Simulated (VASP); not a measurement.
Input:

```
Ge
1.0
    0.00000     2.77608     2.77608
    2.77608     0.00000     2.77608
    2.77608     2.77608     0.00000
Ge
2
Cartesian
  0.00000   0.00000   0.00000
  1.38804   1.38804   1.38804
```

These are PBEsol GGA, VASP's PBE PAW potentials (set 64) (plane waves; VASP 6.6.1) values and carry that method's errors. Numerical set-up: 500 eV cut-off, 8×8×8 Γ-centred mesh, Gaussian smearing of 0.050 eV, potentials Ge_d.

Energy and stress use the plane-wave basis of the starting cell.

Problem. The ions, cell shape and volume at an external pressure of 10.0 GPa are relaxed. What does this cell relax into?

Solution. 
```
Ge
1.0
    0.00000     2.73163     2.73163
    2.73163     0.00000     2.73163
    2.73163     2.73163     0.00000
Ge
2
Direct
  0.00000   0.00000   0.00000
  0.25000   0.25000   0.25000
```
Space group Fd-3m (227), at a tolerance of 0.03 Å.

Problem. How do energy and volume change from the first to the last step?

Solution. The energy (σ→0) changes by +46.6 meV/atom and the volume by -4.7 %, in 5 ionic steps.

```tsv
step	E(σ→0) (eV)	max force (eV/Å)	pressure (GPa)	volume (Å³)
1	-9.8203	0.000	4.97	42.79
2	-9.5642	0.000	16.02	38.76
3	-9.7295	0.000	9.76	40.80
4	-9.7242	0.000	10.29	40.72
5	-9.7271	0.000	9.87	40.77
```

The compound is Ge in the diamond structure. This run relaxes it under an external pressure of 10 GPa. Symmetry was kept, so distortions that lower it aren't found.
